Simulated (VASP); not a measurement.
Computed with r2SCAN+rVV10, VASP's PBE PAW potentials (set 64) (plane waves; VASP).

Gaps are without spin-orbit coupling.

Task: Order these relaxed crystals by band gap, smallest first: BaTiO3, P4mm (99); MgSe, Fm-3m (225); Ge, Fd-3m (227); BP, F-43m (216).

Result: Ge, Fd-3m (227) (0.45 eV), BP, F-43m (216) (1.42 eV), BaTiO3, P4mm (99) (2.18 eV), MgSe, Fm-3m (225) (2.44 eV)
